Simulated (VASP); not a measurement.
Input:

```yaml
crystal:
  lattice:
    - [3.12138, 0.01040, 0.00476]
    - [0.57727, 4.96863, 0.00299]
    - [0.30212, 0.14263, 5.06555]
  atoms:
    - { symbol: Li, position: [0.48665, 0.16206, 0.58549] }
    - { symbol: Li, position: [0.98665, 0.66206, 0.58549] }
    - { symbol: Mn, position: [0.52948, 0.50839, 0.02467] }
    - { symbol: Mn, position: [0.02948, 0.00839, 0.02467] }
    - { symbol: O, position: [0.94630, 0.31533, 0.78266] }
    - { symbol: O, position: [0.44630, 0.81533, 0.78266] }
    - { symbol: O, position: [0.53766, 0.18093, 0.21578] }
    - { symbol: O, position: [0.03766, 0.68093, 0.21578] }
```

Method: PBEsol GGA, VASP's PBE PAW potentials (set 64) (plane waves; VASP 6.6.1). Settings: 520 eV cut-off, 8×5×5 Γ-centred mesh, tetrahedra with Blöchl corrections, potentials Li_sv Mn_pv O.

The cores are frozen, which limits the accuracy of field gradients. The run starts antiferromagnetic, with moments of −3.4 and 3.4 μB on the first and second Mn atom.

Problem. Give the principal components of the electric field gradient (V/Å²) and the asymmetry η at each nucleus.

Solution. 
```
atom   Vxx  Vyy    Vzz     η
----  ----  ---  -----  ----
Li1    0.7  0.0   -0.7  0.97
Li2    0.7  0.0   -0.7  0.97
Mn3   19.5  0.4  -19.9  0.96
Mn4   19.5  0.4  -19.9  0.96
O5    16.3  5.7  -22.0  0.48
O6    16.3  5.7  -22.0  0.48
O7    17.6  4.4  -22.0  0.60
O8    17.6  4.4  -22.0  0.60
```

The structure comes from a computed database's LiMnO2 entry; how it stands against other phases isn't given here. It was relaxed first.
